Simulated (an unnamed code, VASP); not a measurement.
## LaCr3 in two plane-wave programs

One calculation is typed for both programs; each brings its own data sets. How far apart do they land? The cell is taken from a series of runs on this material, whose earlier steps may have relaxed, scaled, displaced or heated it; both programs get it as it stands.

Method: plane waves, with VASP 6.6.1 beside it; PBEsol, in the unnamed code.

In doubt: warnings of the run leave room for a lower electronic state (step 3), so energies may not be the lowest and differences between runs may mislead.

## (1) Starting point

It takes space group Pm-3m (No. 221, cubic). The conventional cell has a = 4.069 Å, b = 4.069 Å, c = 4.069 Å, α = 90.00°, β = 90.00°, γ = 90.00°. Nearest to La lie 12 Cr at 2.88 Å. Nearest to Cr lie 4 La at 2.88 Å and 8 Cr at 2.88 Å. Farther neighbours are not listed.

As a file:

```xyz
4
Lattice="4.0690 0.0000 0.0000 0.0000 4.0690 0.0000 0.0000 0.0000 4.0690" Properties=species:S:1:pos:R:3 pbc="T T T"
La    0.0000    0.0000    0.0000
Cr    2.0345    0.0000    2.0345
Cr    2.0345    2.0345    0.0000
Cr    0.0000    2.0345    2.0345
```

## (2) VASP: relaxation of cell and atoms, PBEsol

The relaxed volume is the usual yardstick between codes: in a stiff, nearly cubic crystal its relative difference is about their pressure difference at one cell divided by the bulk modulus.

Lines of VASP's logs that name or quote its potential files are left out.

Contents of INCAR:

```
  PREC = Accurate
  ENCUT = 600
  EDIFF = 1E-6
  ISMEAR = -1
  SIGMA = 0.05
  LREAL = F
  LASPH = T
  NELM = 150
  ALGO = Normal
  ISIF = 3
  LWAVE = F
  LCHARG = F
  ISPIN = 2
  MAGMOM = 0 3 3 3
  LORBIT = 11
  LMAXMIX = 6
  GGA = PS
  IBRION = 2
  NSW = 90
  EDIFFG = -0.015
```

Contents of POSCAR:

```
LaCr3
1.0
    4.0690000000      0.0000000000      0.0000000000
    0.0000000000      4.0690000000      0.0000000000
    0.0000000000      0.0000000000      4.0690000000
La Cr
1 3
Direct
    0.0000000000      0.0000000000      0.0000000000
    0.5000000000      0.0000000000      0.5000000000
    0.5000000000      0.5000000000      0.0000000000
    0.0000000000      0.5000000000      0.5000000000
```

Contents of KPOINTS:

```
regular mesh
0
Gamma
  7 7 7
```

The projector-augmented-wave data sets are La and Cr_pv (PBE family, release 64).

Started as:

```console
mpirun -np 1 vasp_std > vasp.out
```

Numbers of over 12 decimals in the logs are rounded to 6 here.

Output:

```text
[banner, memory and clock lines left out]
POSCAR found type information on POSCAR LaCr
 POSCAR found :  2 types and       4 ions
|                                                                             |
|                                                                             |
|     You enforced a specific xc type in the INCAR file but a different       |
|     [... a line on the potential file left out ...]
|     I HOPE YOU KNOW WHAT YOU ARE DOING!                                     |
|                                                                             |

 LDA part: xc-table for (Slater+PW92), standard interpolation
 POSCAR, INCAR and KPOINTS ok, starting setup
 FFT: planning ... GRIDC
 FFT: planning ... GRID_SOFT
 FFT: planning ... GRID
 WAVECAR not read
 entering main loop
N       E                     dE             d eps       ncg     rms          rms(c)
DAV:   1     0.541637690222E+03    0.54164E+03   -0.25976E+04  3248   0.247E+03
DAV:   2     0.263197800979E+02   -0.51532E+03   -0.49197E+03  2648   0.506E+02
DAV:   3    -0.341660693135E+02   -0.60486E+02   -0.56939E+02  3395   0.165E+02
DAV:   4    -0.401864713829E+02   -0.60204E+01   -0.53673E+01  4893   0.481E+01
DAV:   5    -0.405111935145E+02   -0.32472E+00   -0.31426E+00  4240   0.885E+00    0.318E+01
DAV:   6    -0.457321878616E+02   -0.52210E+01   -0.41059E+02  4537   0.167E+02    0.359E+01
DAV:   7    -0.326400801549E+02    0.13092E+02   -0.75119E+01  4257   0.710E+01    0.933E+00
DAV:   8    -0.323188552746E+02    0.32122E+00   -0.66145E+00  4516   0.165E+01    0.504E+00
DAV:   9    -0.318562821082E+02    0.46257E+00   -0.11885E+00  4129   0.700E+00    0.324E+00
DAV:  10    -0.317346779335E+02    0.12160E+00   -0.78648E-01  4708   0.550E+00    0.970E-01
DAV:  11    -0.317387585903E+02   -0.40807E-02   -0.64785E-02  4190   0.142E+00    0.606E-01
DAV:  12    -0.317399751377E+02   -0.12165E-02   -0.23765E-02  4221   0.122E+00    0.301E-01
DAV:  13    -0.317389037523E+02    0.10714E-02   -0.32691E-03  4131   0.450E-01    0.145E-01
DAV:  14    -0.317388653154E+02    0.38437E-04   -0.31211E-03  4136   0.336E-01    0.805E-02
DAV:  15    -0.317387824356E+02    0.82880E-04   -0.72914E-04  4249   0.192E-01    0.245E-02
DAV:  16    -0.317387832320E+02   -0.79641E-06   -0.89924E-05  3719   0.647E-02    0.115E-02
DAV:  17    -0.317387830118E+02    0.22019E-06   -0.17068E-05  3923   0.311E-02    0.357E-03
DAV:  18    -0.317387828845E+02    0.12734E-06   -0.11146E-06  2490   0.794E-03
   1 F= -.31738783E+02 E0= -.31713262E+02  d E =-.317388E+02  mag=     7.2205
       N       E                     dE             d eps       ncg     rms          rms(c)
DAV:   1    -0.319626937416E+02   -0.22391E+00   -0.37312E+00  2774   0.182E+01    0.447E+00
DAV:   2    -0.318768570871E+02    0.85837E-01   -0.28738E+00  3966   0.130E+01    0.417E+00
DAV:   3    -0.317455070838E+02    0.13135E+00   -0.75405E-01  3893   0.677E+00    0.676E-01
DAV:   4    -0.317443661298E+02    0.11410E-02   -0.80314E-02  4583   0.165E+00    0.492E-01
DAV:   5    -0.317429955509E+02    0.13706E-02   -0.76173E-03  4193   0.553E-01    0.166E-01
DAV:   6    -0.317428613550E+02    0.13420E-03   -0.23246E-03  4147   0.389E-01    0.828E-02
DAV:   7    -0.317428154065E+02    0.45949E-04   -0.39674E-04  4121   0.140E-01    0.267E-02
DAV:   8    -0.317428254782E+02   -0.10072E-04   -0.61881E-05  3733   0.412E-02    0.188E-02
DAV:   9    -0.317428257155E+02   -0.23730E-06   -0.11659E-05  3703   0.281E-02    0.101E-02
DAV:  10    -0.317428255012E+02    0.21428E-06   -0.48483E-06  3589   0.215E-02
   2 F= -.31742826E+02 E0= -.31719016E+02  d E =-.404262E-02  mag=     7.0105
[... lines that VASP prints between these steps are left out, but for these:]
 reached required accuracy - stopping structural energy minimisation
```

OUTCAR, selected parts (step 2):

```text
 ion  position               nearest neighbor table
   1  0.000  0.000  0.000-   2 2.88   3 2.88   4 2.88   2 2.88   4 2.88   3 2.88   4 2.88   4 2.88
                             2 2.88   3 2.88   2 2.88   3 2.88
   2  0.500  0.000  0.500-   1 2.88   3 2.88   4 2.88   1 2.88   3 2.88   3 2.88   4 2.88   3 2.88
                             1 2.88   4 2.88   1 2.88   4 2.88
   3  0.500  0.500  0.000-   1 2.88   2 2.88   4 2.88   2 2.88   4 2.88   1 2.88   2 2.88   2 2.88
                             1 2.88   4 2.88   4 2.88   1 2.88
   4  0.000  0.500  0.500-   1 2.88   2 2.88   3 2.88   1 2.88   3 2.88   1 2.88   2 2.88   1 2.88
                             2 2.88   3 2.88   3 2.88   2 2.88

The overall configuration has the point symmetry O_h .

----------------------------------------------------------------------------------------

  volume of cell :      67.3695

  direct lattice vectors                    reciprocal lattice vectors
     4.069000000  0.000000000  0.000000000     0.245760629  0.000000000  0.000000000
     0.000000000  4.069000000  0.000000000     0.000000000  0.245760629  0.000000000
     0.000000000  0.000000000  4.069000000     0.000000000  0.000000000  0.245760629

 Following reciprocal coordinates:
            Coordinates               Weight
  0.000000  0.000000  0.000000      1.000000
  0.142857  0.000000  0.000000      6.000000
  0.285714  0.000000  0.000000      6.000000
[...]
10     -21.2335      1.00000
     11      -5.7432      1.00000
     12      -5.5360      1.00000
     13      -5.3152      1.00000
     14       6.8418      1.00000
     15       7.8086      1.00000
     16       8.1287      1.00000
     17       8.6714      1.00000
     18       8.9947      1.00000
     19       9.1793      0.99984
     20       9.3152      0.99761
     21       9.9994      0.00048
     22      10.1383      0.00003
     23      10.4791      0.00000
     24      10.7648      0.00000
     25      10.9153      0.00000
     26      10.9468      0.00000
     27      11.1552      0.00000
     28      11.3429      0.00000
     29      11.4424      0.00000
     30      12.1832      0.00000
     31      13.6265      0.00000
     32      13.6933      0.00000
     33      13.8018      0.00000

 k-point    16 :       0.4286    0.4286    0.1429
  band No.  band energies     occupation
      1     -31.6657      1.00000
      2     -31.6270      1.00000
      3     -31.5729      1.00000
      4     -31.5717      1.00000
      5     -31.5321      1.00000
      6     -31.4953      1.00000
      7     -31.4842      1.00000
      8     -31.4639      1.00000
      9     -31.4428      1.00000
     10     -21.2238      1.00000
     11      -5.6991      1.00000
     12      -5.6812      1.00000
     13      -5.3157      1.00000
     14       6.7677      1.00000
     15       7.9385      1.00000
     16       8.0799      1.00000
     17       9.0199      0.99999
     18       9.0616      0.99998
     19       9.5270      0.85774
     20       9.5523      0.78439
     21      10.1124      0.00005
     22      10.2871      0.00000
     23      10.3245      0.00000
     24      10.7111      0.00000
     25      10.7441      0.00000
     26      11.0710      0.00000
     27      11.2259      0.00000
     28      11.2660      0.00000
     29      11.2781      0.00000
     30      11.9264      0.00000
     31      13.6143      0.00000
     32      13.6743      0.00000
     33      13.9006      0.00000

 k-point    17 :       0.2857    0.2857    0.2857
  band No.  band energies     occupation
      1     -31.6807      1.00000
      2     -31.5928      1.00000
      3     -31.5928      1.00000
      4     -31.5806      1.00000
      5     -31.5187      1.00000
      6     -31.5187      1.00000
      7     -31.4670      1.00000
      8     -31.4505      1.00000
      9     -31.4505      1.00000
     10     -21.2359      1.00000
     11      -5.6097      1.00000
     12      -5.4812      1.00000
     13      -5.4812      1.00000
     14       6.6310      1.00000
     15       7.6771      1.00000
     16       7.6771      1.00000
     17       8.9695      1.00000
     18       8.9695      1.00000
     19       8.9952      1.00000
     20       9.2091      0.99971
     21      10.5248      0.00000
     22      10.5248      0.00000
     23      10.5385      0.00000
     24      10.8182      0.00000
     25      10.9884      0.00000
     26      10.9884      0.00000
     27      11.1763      0.00000
     28      11.3506      0.00000
     29      11.3506      0.00000
     30      12.5002      0.00000
     31      13.4330      0.00000
     32      13.4330      0.00000
     33      13.8950      0.00000

 k-point    18 :       0.4286    0.2857    0.2857
  band No.  band energies     occupation
      1     -31.6862      1.00000
      2     -31.6100      1.00000
      3     -31.6020      1.00000
      4     -31.5874      1.00000
      5     -31.5174      1.00000
      6     -31.4845      1.00000
      7     -31.4579      1.00000
      8     -31.4568      1.00000
      9     -31.4527      1.00000
     10     -21.2270      1.00000
     11      -5.6818      1.00000
     12      -5.5305      1.00000
     13      -5.4503      1.00000
     14       6.8634      1.00000
     15       7.4193      1.00000
     16       7.4981      1.00000
     17       9.0490      0.99999
     18       9.1695      0.99987
     19       9.2993      0.99826
     20       9.5462      0.80438
     21      10.3891      0.00000
     22      10.5957      0.00000
     23      10.6821      0.00000
     24      10.7300      0.00000
     25      10.8887      0.00000
     26      11.0914      0.00000
     27      11.2547      0.00000
     28      11.2683      0.00000
     29      11.3496      0.00000
     30      12.3901      0.00000
     31      13.5627      0.00000
     32      13.6236      0.00000
     33      13.9176      0.00000

------------------------ aborting loop because EDIFF is reached ----------------------------------------

  FORCE on cell =-STRESS in cart. coord.  units (eV):
  Direction    XX          YY          ZZ          XY          YZ          ZX
  --------------------------------------------------------------------------------------
  augment   218.79481   218.79481   218.79481     0.00000    -0.00000    -0.00000
  -------------------------------------------------------------------------------------
  Total       -0.0424980     -0.0424980     -0.0424980      0.0000000     -0.0000000      0.0000000
  in kB       -1.0269088     -1.0269088     -1.0269088      0.0000000     -0.0000000      0.0000000
  external PRESSURE =      -1.0269088 kB  Pullay stress =       0.0000000 kB

 VOLUME and BASIS-vectors are now :
 -----------------------------------------------------------------------------
  energy-cutoff  :      600.00
  volume of cell :       66.31
      direct lattice vectors                 reciprocal lattice vectors
     4.047456906  0.000000000 -0.000000000     0.247068721  0.000000000 -0.000000000
    -0.000000000  4.047456906 -0.000000000    -0.000000000  0.247068721 -0.000000000
     0.000000000  0.000000000  4.047456906     0.000000000  0.000000000  0.247068721

 POSITION                                       TOTAL-FORCE (eV/Angst)
 -----------------------------------------------------------------------------------
      0.00000      0.00000      0.00000         0.000000     -0.000000      0.000000
      2.02373      0.00000      2.02373         0.000000      0.000000      0.000000
      2.02373      2.02373     -0.00000         0.000000     -0.000000     -0.000000
     -0.00000      2.02373      2.02373        -0.000000     -0.000000      0.000000
 -----------------------------------------------------------------------------------
    total drift:                                0.000000      0.000000      0.000000

  FREE ENERGIE OF THE ION-ELECTRON SYSTEM (eV)
  ---------------------------------------------------
  free  energy   TOTEN  =       -31.7428255012 eV

  energy  without entropy=      -31.6952062326  energy(sigma->0) =      -31.71901587

 reached required accuracy - stopping structural energy minimisation

 total charge
# of ion       s       p       d       f       tot
--------------------------------------------------
    1        2.132   5.464   1.278   0.291   9.165
    2        0.363   6.210   4.170   0.000  10.743
    3        0.363   6.210   4.170   0.000  10.743
    4        0.363   6.210   4.170   0.000  10.743
--------------------------------------------------
tot          3.222  24.094  13.788   0.291  41.394

 magnetization (x)
# of ion       s       p       d       f       tot
--------------------------------------------------
    1       -0.018   0.074  -0.009   0.068   0.115
    2        0.014   0.015   2.125   0.000   2.154
    3        0.014   0.015   2.125   0.000   2.154
    4        0.014   0.015   2.125   0.000   2.154
--------------------------------------------------
tot          0.025   0.119   6.365   0.068   6.577

[... 2 further parts left out ...]
```

CONTCAR:

```
LaCr3
   1.00000000000000
     4.0474569064265040    0.0000000000000000   -0.0000000000000000
    -0.0000000000000000    4.0474569064265040   -0.0000000000000000
     0.0000000000000000    0.0000000000000000    4.0474569064265040
  La              Cr
     1     3
Direct
     0.0000000000000000    0.0000000000000000    0.0000000000000000
     0.5000000000000000    0.0000000000000000    0.5000000000000000
     0.5000000000000000    0.5000000000000000    0.0000000000000000
     0.0000000000000000    0.5000000000000000    0.5000000000000000
```

The magnetic state follows from one typed start and may not be the lowest. The k-mesh is coarse for a metal. The PAW data sets were made with PBE, which is usual practice but a small mismatch for other functionals.

(Part 1 of 2 ends here.)

[Lines on the potential files, build, host, timing and source positions are cut from VASP's logs without a mark.]

[Logs are printed without paths, hosts, clocks, repeated set-up lines and the standing remarks that a program may print on its own settings, such as how far it seeks lower states.]

[Hosts, paths, dates, database ids (printed as entryN), source tags and the programs' standing remarks are cut or masked in the printed files.]

[VASP runs that did not converge can be left out without a line of their own.]
